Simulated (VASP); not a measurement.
# Cu5BN in VASP: further runs

One slab, Cu5BN, is run at these levels: PBE+D4, LDA; tasks: relaxation of the atoms.

Everything below comes from runs of VASP 6.6.1. Logs are shortened: lines on timing, memory, paths and dates and some standing lists are left out, and cuts for length are marked.

**1. Starting point**

The cell holds a slab with vacuum, 7 atoms: a = 2.504 Å, b = 2.504 Å, c = 30.000 Å, α = 90.00°, β = 90.00°, γ = 60.00°.

**2. Relaxation of the atoms, PBE+D4**

Input file INCAR:

```
  PREC = Accurate
  ENCUT = 450
  EDIFF = 1E-6
  ISMEAR = 0
  SIGMA = 0.1
  LREAL = F
  LASPH = T
  NELM = 80
  ALGO = Normal
  ISIF = 2
  LWAVE = F
  LCHARG = F
  GGA = PE
  IVDW = 13
  IBRION = 2
  NSW = 40
  EDIFFG = -0.01
```

Input file KPOINTS:

```
regular mesh
0
Gamma
  14 14 1
```

Input file POSCAR:

```
Cu5BN
1.0
    2.5040000000      0.0000000000      0.0000000000
    1.2520000000      2.1685276111      0.0000000000
    0.0000000000      0.0000000000     30.0000000000
Cu N B
5 1 1
Direct
    0.6666666667      0.6666666667      0.1333333333
    0.3333333333      0.3333333333      0.2029040408
    0.0000000000      0.0000000000      0.2724747482
    0.6666666667      0.6666666667      0.3420454556
    0.3333333333      0.3333333333      0.4116161631
    0.3333333333      0.3333333333      0.5182828297
    0.0000000000      0.0000000000      0.5182828297
```

Potentials or basis: VASP PAW PBE potentials, release 64 (Cu, N, B).

Launch:

```console
> cat potpaw_PBE.64/Cu/POTCAR potpaw_PBE.64/N/POTCAR potpaw_PBE.64/B/POTCAR > POTCAR
> mpirun -np 1 vasp_std > vasp.out
```

OUTCAR:

```text
PREC = Accurate
   ENCUT = 450
   EDIFF = 1E-6
   ISMEAR = 0
   LREAL = F
   LASPH = T
   NELM = 80
   ISIF = 2
   GGA = PE
   IVDW = 13
   IBRION = 2
   NSW = 40
   EDIFFG = -0.01

 ion  position               nearest neighbor table
   1  0.667  0.667  0.133-   2 2.54   2 2.54   2 2.54
   2  0.333  0.333  0.203-   3 2.54   3 2.54   3 2.54   1 2.54   1 2.54   1 2.54
   3  0.000  0.000  0.272-   2 2.54   4 2.54   2 2.54   4 2.54   2 2.54   4 2.54
   4  0.667  0.667  0.342-   3 2.54   3 2.54   3 2.54   5 2.54   5 2.54   5 2.54
   5  0.333  0.333  0.412-   4 2.54   4 2.54   4 2.54
   6  0.333  0.333  0.518-   7 1.45   7 1.45   7 1.45
   7  0.000  0.000  0.518-   6 1.45   6 1.45   6 1.45

  LATTYP: Found a hexagonal cell.
 ALAT       =     2.5040000000
 C/A-ratio  =    11.9808306708

  Lattice vectors:

 A1 = (  -1.2520000000,  -2.1685276111,   0.0000000000)
 A2 = (   2.5040000000,   0.0000000000,   0.0000000000)
 A3 = (   0.0000000000,   0.0000000000,  30.0000000000)

Analysis of symmetry for initial positions (statically):
=====================================================================
 Subroutine PRICEL returns:
 Original cell was already a primitive cell.

 Routine SETGRP: Setting up the symmetry group for a
 hexagonal supercell.

 Subroutine GETGRP returns: Found  6 space group operations
 (whereof  6 operations were pure point group operations)
 out of a pool of 24 trial point group operations.

The static configuration has the point symmetry C_3v.

Analysis of symmetry for dynamics (positions and initial velocities):
=====================================================================
 Subroutine PRICEL returns:
 Original cell was already a primitive cell.

 Routine SETGRP: Setting up the symmetry group for a
 hexagonal supercell.

 Subroutine GETGRP returns: Found  6 space group operations
 (whereof  6 operations were pure point group operations)
 out of a pool of 24 trial point group operations.

The dynamic configuration has the point symmetry C_3v.

 Subroutine INISYM returns: Found  6 space group operations
 (whereof  6 operations are pure point group operations),
 and found     1 'primitive' translations

----------------------------------------------------------------------------------------

                                     Primitive cell

  volume of cell :     162.8998

  direct lattice vectors                    reciprocal lattice vectors
     2.504000000  0.000000000  0.000000000     0.399361022 -0.230571194  0.000000000
     1.252000000  2.168527611  0.000000000     0.000000000  0.461142388  0.000000000
     0.000000000  0.000000000 30.000000000     0.000000000  0.000000000  0.033333333

  length of vectors
     2.504000000  2.504000000 30.000000000     0.461142388  0.461142388  0.033333333

  position of ions in fractional coordinates (direct lattice)
     0.666666667  0.666666667  0.133333333
     0.333333333  0.333333333  0.202904041
     0.000000000  0.000000000  0.272474748
     0.666666667  0.666666667  0.342045456
     0.333333333  0.333333333  0.411616163
     0.333333333  0.333333333  0.518282830
     0.000000000  0.000000000  0.518282830

  ion indices of the primitive-cell ions
   primitive index   ion index
                 1           1
                 2           2
                 3           3
                 4           4
                 5           5
                 6           6
                 7           7

----------------------------------------------------------------------------------------

 KPOINTS: regular mesh

Automatic generation of k-mesh.
 Grid dimensions read from file:
 generate k-points for:   14   14    1

 Generating k-lattice:

  Cartesian coordinates                     Fractional coordinates (reciprocal lattice)
     0.028525787 -0.016469371  0.000000000     0.071428571  0.000000000  0.000000000
     0.000000000  0.032938742  0.000000000     0.000000000  0.071428571  0.000000000
     0.000000000  0.000000000  0.033333333     0.000000000  0.000000000  1.000000000

  Length of vectors
     0.032938742  0.032938742  0.033333333

  Shift w.r.t. Gamma in fractional coordinates (k-lattice)
     0.000000000  0.000000000  0.000000000

 Subroutine IBZKPT returns following result:
 ===========================================

 Found     24 irreducible k-points:

 Following reciprocal coordinates:
            Coordinates               Weight
  0.000000  0.000000  0.000000      1.000000
  0.071429 -0.000000  0.000000      6.000000
  0.142857 -0.000000  0.000000      6.000000
  0.214286 -0.000000  0.000000      6.000000
  0.285714 -0.000000  0.000000      6.000000
  0.357143 -0.000000  0.000000      6.000000
[... 16 lines left out ...]
 -0.428571  0.285714  0.000000      6.000000
 -0.357143  0.285714  0.000000      6.000000
   k-points           NKPTS =     24   k-points in BZ     NKDIM =     24   number of bands    NBANDS=     37
   number of dos      NEDOS =    301   number of ions     NIONS =      7
   total plane-waves  NPLWV =  68040
   dimension x,y,z NGX =    18 NGY =   18 NGZ =  210
   dimension x,y,z NGXF=    36 NGYF=   36 NGZF=  420
   ions per type =               5   1   1
   NGX,Y,Z   is equivalent  to a cutoff of  11.95, 11.95, 11.64 a.u.
   NGXF,Y,Z  is equivalent  to a cutoff of  23.90, 23.90, 23.27 a.u.
 SYSTEM =  unknown system
   PREC   = accura    normal or accurate (medium, high low for compatibility)
   ISTART =      0    job   : 0-new  1-cont  2-samecut
   ICHARG =      2    charge: 1-file 2-atom 10-const
   ISPIN  =      1    spin polarized calculation?
   LNONCOLLINEAR =      F non collinear calculations
   LSORBIT =      F    spin-orbit coupling
   LASPH  =      T    aspherical Exc in radial PAW
   ENCUT  =  450.0 eV  33.07 Ry    5.75 a.u.   4.33  4.33 51.89*2*pi/ulx,y,z
   NELM   =     80;   NELMIN=  2; NELMDL= -5     # of ELM steps
   EDIFF  = 0.1E-05   stopping-criterion for ELM
   LREAL  =      F    real-space projection
   EDIFFG = -.1E-01   stopping-criterion for IOM
   NSW    =     40    number of steps for IOM
   IBRION =      2    ionic relax: 0-MD 1-quasi-New 2-CG
   NFREE  =      1    steps in history (QN), initial steepest desc. (CG)
   ISIF   =      2    stress and relaxation
   ISYM   =      2    0-nonsym 1-usesym 2-fastsym
   POTIM  = 0.5000    time-step for ionic-motion
   TEBEG  =    0.0;   TEEND  =   0.0 temperature during run
   PSTRESS=    0.0 pullay stress
   NELECT =      63.0000    total number of electrons
   NUPDOWN=      -1.0000    fix difference up-down
   EMIN   =  10.00;   EMAX   =-10.00  energy-range for DOS
   EFERMI =   0.00;   METHOD = LEGACY
   ISMEAR =     0;   SIGMA  =   0.10  broadening in eV -4-tet -1-fermi 0-gaus
   EFERMI_NEDOS =   21; number of points for ismear=-14 and -15
   IALGO  =     38    algorithm
   IMIX   =      4    mixing-type and parameters
     AMIX     =   0.40;   BMIX     =  1.00
     AMIX_MAG =   1.60;   BMIX_MAG =  1.00
  volume/ion in A,a.u.               =      23.27       157.04
  Fermi-wavevector in a.u.,A,eV,Ry     =   1.192747  2.253964 19.356251  1.422644
  Thomas-Fermi vector in A             =   2.328777
   LORBIT       =      0    0 simple, 1 ext, 2 COOP (PROOUT), +10 PAW based schemes
   GGA     = PE    functional components
   LHFCALC =     F    Hartree Fock is set to
   AEXX    =    0.0000 exact exchange contribution
   IVDW    =    13    specifies the selected vdW correction
   LEPSILON=     F    determine dielectric tensor
   LRPA    =     F    only Hartree local field effects (RPA)
 conjugate gradient relaxation of ions
 non-spin polarized calculation
 Gauss-broadening in eV      SIGMA  =   0.10
  energy-cutoff  :      450.00
  volume of cell :      162.90
 maximum number of plane-waves:      3625
 NGX is ok and might be reduce to    18
   NGX =  9   NGY =  9   NGZ =103

--------------------------------------- Ionic step        1  -------------------------------------------

 number of electron      62.9999940 magnetization

 Free energy of the ion-electron system (eV)
  ---------------------------------------------------
  ext. energy  EPLUGINS =         0.00000000
  ---------------------------------------------------
  free energy    TOTEN  =       -35.25645554 eV

  energy without entropy =      -35.24946262  energy(sigma->0) =      -35.25295908

------------------------ aborting loop because EDIFF is reached ----------------------------------------

  DFT-D4 for vdW energy calculation

  Edisp (eV):   -2.77725

  FORCE on cell =-STRESS in cart. coord.  units (eV):
  Direction    XX          YY          ZZ          XY          YZ          ZX
  --------------------------------------------------------------------------------------
  -------------------------------------------------------------------------------------
  Total       0.01863     0.01863    -1.20942     0.00000     0.00000    -0.00000
  in kB       0.18319     0.18319   -11.89510     0.00000     0.00000    -0.00000
  external pressure =       -3.84 kB  Pullay stress =        0.00 kB
[... 112 lines left out ...]
  FREE ENERGIE OF THE ION-ELECTRON SYSTEM (eV)
  ---------------------------------------------------
  free  energy   TOTEN  =       -38.0345049025 eV

  energy  without entropy=      -38.0275826975  energy(sigma->0) =      -38.03104380

[... ionic steps 4 to 28 ...]

--------------------------------------- Ionic step       29  -------------------------------------------

 number of electron      62.9999970 magnetization

------------------------ aborting loop because EDIFF is reached ----------------------------------------

  DFT-D4 for vdW energy calculation

  Edisp (eV):   -2.81163
[... 79 lines left out ...]
  energy  without entropy=      -38.0363318205  energy(sigma->0) =      -38.03893274

--------------------------------------- Ionic step       31  -------------------------------------------

 number of electron      62.9999969 magnetization

 Free energy of the ion-electron system (eV)
  ---------------------------------------------------
  ext. energy  EPLUGINS =         0.00000000
  ---------------------------------------------------
  free energy    TOTEN  =       -35.23006106 eV

  energy without entropy =      -35.22485206  energy(sigma->0) =      -35.22745656

 E-fermi :   0.9661     XC(G=0):  -6.1545

 val. band max:        0.8702309109   @ k =   0.5000   0.2143   0.0000
 cond. band min:       1.0110252582   @ k =   0.1429  -0.0000   0.0000
 fundamental gap:      0.1407943473
 Fermi energy:         0.9660626603

 k-point     1 :       0.0000    0.0000    0.0000
  band No.  band energies     occupation
      1     -18.8543      2.00000
      2      -8.4172      2.00000
      3      -7.5695      2.00000
      4      -6.7381      2.00000
      5      -6.0236      2.00000
      6      -4.8691      2.00000
[... 987 lines left out ...]
  FREE ENERGIE OF THE ION-ELECTRON SYSTEM (eV)
  ---------------------------------------------------
  free  energy   TOTEN  =       -38.0415431145 eV

  energy  without entropy=      -38.0363341107  energy(sigma->0) =      -38.03893861

 reached required accuracy - stopping structural energy minimisation
```

It took 30 min on 1 thread of Intel Xeon Platinum 8488C (Sapphire Rapids), shared host; peak memory 0.32 GiB.

Results:

- Free energy: -38.0415 eV
- Energy gained by relaxing: 1.1 meV/atom
- Ionic steps: 31
- Largest force after relaxing: 0.009 eV/Å
- Band gap on the k mesh: none (metal or under the smearing width)
- Dispersion energy per atom: -0.402 eV

Forces on the atoms (eV/Å):
```
Cu   0.000  0.000 -0.001
Cu   0.000  0.000  0.004
Cu   0.000  0.000 -0.006
Cu   0.000  0.000  0.009
Cu   0.000  0.000 -0.006
N    0.000  0.000 -0.001
B    0.000  0.000  0.000
```

Step by step:
```
step  energy change (eV)  largest force (eV/Å)  pressure (GPa)
   1              0.0000                0.1241           -0.38
   2             -0.0008                0.0526           -0.37
   3             -0.0008                0.0544           -0.37
   4             -0.0012                0.0443           -0.39
   5             -0.0018                0.0519           -0.31
   6             -0.0023                0.0374           -0.28
   7             -0.0029                0.0278           -0.15
   8             -0.0030                0.0345           -0.12
   9             -0.0033                0.0259           -0.07
  10             -0.0037                0.0350            0.01
  11             -0.0040                0.0352            0.02
  12             -0.0043                0.0873            0.07
  13             -0.0044                0.0832            0.05
  14             -0.0048                0.0733            0.06
  15             -0.0053                0.0724            0.12
  16             -0.0060                0.0874            0.15
  17             -0.0067                0.0503            0.13
  18             -0.0069                0.0346            0.14
  19             -0.0071                0.0376            0.14
  20             -0.0071                0.0391            0.15
  21             -0.0073                0.0339            0.15
  22             -0.0074                0.0306            0.14
  23             -0.0074                0.0352            0.13
  24             -0.0077                0.0138            0.08
  25             -0.0077                0.0131            0.09
  26             -0.0078                0.0223            0.07
  27             -0.0078                0.0221            0.08
  28             -0.0078                0.0221            0.07
  29             -0.0078                0.0128            0.05
  30             -0.0078                0.0105            0.04
  31             -0.0078                0.0089            0.06
```

Final structure:
```yaml
crystal:
  lattice:
    - [2.50400, 0.00000, 0.00000]
    - [1.25200, 2.16853, 0.00000]
    - [0.00000, 0.00000, 30.00000]
  atoms:
    - { symbol: Cu, position: [0.66667, 0.66667, 0.13604] }
    - { symbol: Cu, position: [0.33333, 0.33333, 0.20542] }
    - { symbol: Cu, position: [0.00000, 0.00000, 0.27430] }
    - { symbol: Cu, position: [0.66667, 0.66667, 0.34308] }
    - { symbol: Cu, position: [0.33333, 0.33333, 0.41225] }
    - { symbol: N, position: [0.33333, 0.33333, 0.51409] }
    - { symbol: B, position: [0.00000, 0.00000, 0.51374] }
```

Caveat: the cutoff is under 1.25 times the usual one of these potentials, so pressure, stress and relaxed cells hold a basis-set (Pulay) error; the run has no spin polarisation. With open d or f shells a metallic result of PBE can be an artefact of self-interaction; +U or a hybrid may open a gap.

**3. Relaxation of the atoms, LDA**

Input file INCAR:

```
SYSTEM = Cu5BN
PREC = Accurate
ENCUT = 450
EDIFF = 1E-6
ISMEAR = 0
SIGMA = 0.1
LREAL = .False.
LASPH = .True.
NELM = 60
ALGO = Normal
ISIF = 2
LWAVE = .False.
LCHARG = .False.
IBRION = 2
NSW = 40
EDIFFG = -0.01
```

Input file KPOINTS:

```
Automatic mesh
0
Gamma
  14 14 1
  0 0 0
```

POSCAR is that of step 2.

Potentials or basis: VASP PAW LDA potentials, release 64 (Cu, N, B).

Launch:

```console
> cat potpaw_LDA.64/Cu/POTCAR potpaw_LDA.64/N/POTCAR potpaw_LDA.64/B/POTCAR > POTCAR
> mpirun -np 1 vasp_std > vasp.out
```

Run time: 50 min. Hardware: 1 thread of Intel Xeon Platinum 8259CL at 2.50GHz (Skylake/Cascade Lake), shared host; peak memory 0.27 GiB.

The run converged. Its results:

| Quantity | Value |
| --- | --- |
| Free energy | -41.6574 eV |
| Energy gained by relaxing | 9.7 meV/atom |
| Ionic steps | 36 |
| Largest force after relaxing | 0.009 eV/Å |
| Band gap on the k mesh | none (metal or under the smearing width) |

Forces in eV/Å, atoms in the order of the input:
```
Cu   0.000  0.000 -0.007
Cu   0.000  0.000 -0.002
Cu   0.000  0.000  0.003
Cu   0.000  0.000  0.008
Cu   0.000  0.000 -0.008
N    0.000  0.000 -0.003
B    0.000  0.000  0.009
```

The path:
| step | energy change (eV) | largest force (eV/Å) | pressure (GPa) |
| --- | --- | --- | --- |
| 1 | 0.0000 | 0.3630 | -3.71 |
| 2 | -0.0108 | 0.2968 | -3.52 |
| 3 | -0.0216 | 0.4320 | -3.11 |
| 4 | -0.0277 | 0.3318 | -3.01 |
| 5 | -0.0373 | 0.3316 | -2.60 |
| 6 | -0.0377 | 0.3527 | -2.51 |
| 7 | -0.0438 | 0.2776 | -2.46 |
| 8 | -0.0528 | 0.1390 | -2.26 |
| 9 | -0.0536 | 0.1496 | -2.24 |
| 10 | -0.0543 | 0.0716 | -2.19 |
| 11 | -0.0543 | 0.0495 | -2.18 |
| 12 | -0.0545 | 0.0445 | -2.17 |
| 13 | -0.0548 | 0.0429 | -2.13 |
| 14 | -0.0550 | 0.0392 | -2.12 |
| 15 | -0.0555 | 0.1129 | -2.10 |
| 16 | -0.0556 | 0.1094 | -2.10 |
| 17 | -0.0558 | 0.0992 | -2.09 |
| 18 | -0.0563 | 0.0795 | -2.08 |
| 19 | -0.0571 | 0.0554 | -2.02 |
| 20 | -0.0579 | 0.1199 | -1.98 |
| 21 | -0.0583 | 0.1186 | -1.99 |
| 22 | -0.0591 | 0.1129 | -1.91 |
| 23 | -0.0605 | 0.1019 | -1.87 |
| 24 | -0.0619 | 0.1434 | -1.72 |
| 25 | -0.0621 | 0.1717 | -1.65 |
| 26 | -0.0638 | 0.1021 | -1.58 |
| 27 | -0.0646 | 0.0841 | -1.51 |
| 28 | -0.0656 | 0.0790 | -1.59 |
| 29 | -0.0658 | 0.0905 | -1.60 |
| 30 | -0.0668 | 0.0554 | -1.67 |
| 31 | -0.0673 | 0.0327 | -1.70 |
| 32 | -0.0675 | 0.0376 | -1.78 |
| 33 | -0.0675 | 0.0202 | -1.78 |
| 34 | -0.0675 | 0.0210 | -1.76 |
| 35 | -0.0676 | 0.0107 | -1.78 |
| 36 | -0.0676 | 0.0087 | -1.78 |

Final structure:
```yaml
crystal:
  lattice:
    - [2.50400, 0.00000, 0.00000]
    - [1.25200, 2.16853, 0.00000]
    - [0.00000, 0.00000, 30.00000]
  atoms:
    - { symbol: Cu, position: [0.66667, 0.66667, 0.14266] }
    - { symbol: Cu, position: [0.33333, 0.33333, 0.20953] }
    - { symbol: Cu, position: [0.00000, 0.00000, 0.27663] }
    - { symbol: Cu, position: [0.66667, 0.66667, 0.34368] }
    - { symbol: Cu, position: [0.33333, 0.33333, 0.41046] }
    - { symbol: N, position: [0.33333, 0.33333, 0.50820] }
    - { symbol: B, position: [0.00000, 0.00000, 0.50777] }
```

Levels at points of the mesh, in eV from the Fermi level:
| k point | band 29 | band 30 | band 31 | band 32 | band 33 | band 34 | band 35 | band 36 |
| --- | --- | --- | --- | --- | --- | --- | --- | --- |
| (0.00, 0.00, 0.00) | -2.08 | -1.82 | -1.82 | -1.68 | -1.68 | -0.93 | -0.18 | 3.45 |
| (0.50, 0.00, 0.00) | -1.41 | -0.55 | 0.38 | 0.99 | 1.33 | 1.53 | 2.72 | 4.48 |

Caveat: the cutoff is under 1.25 times the usual one of these potentials, so pressure, stress and relaxed cells hold a basis-set (Pulay) error; the run has no spin polarisation. With open d or f shells a metallic result of LDA can be an artefact of self-interaction; +U or a hybrid may open a gap.
